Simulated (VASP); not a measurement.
Here is the system:

```xyz
2
Lattice="1.6585 -2.8726 0.0000 1.6585 2.8726 0.0000 0.0000 0.0000 5.1622" Properties=species:S:1:pos:R:3 pbc="T T T"
Sc     1.5085     0.9575     1.2905
Sc     1.6585    -0.9575     3.8716
```

Computed with PBE GGA, VASP's PBE PAW potentials (set 64) (plane waves; VASP 6.6.1). Run with 480 eV cut-off, 12×12×8 Γ-centred mesh, first-order Methfessel-Paxton smearing of 0.10 eV, potentials Sc_sv.

Which forces act on the atoms, in eV/Å?

| atom | Fx | Fy | Fz |
|---|---|---|---|
| Sc1 | 0.220 | -0.018 | 0.000 |
| Sc2 | -0.220 | 0.018 | 0.000 |

Give the stress tensor in GPa (positive for a compressed cell).

```
-0.04  -0.84   0.00
-0.84   0.02   0.00
 0.00   0.00   0.31
```
The pressure is its mean diagonal, 0.10 GPa.

The compound is Sc in the hcp structure. This cell was strained or had an atom moved on purpose.
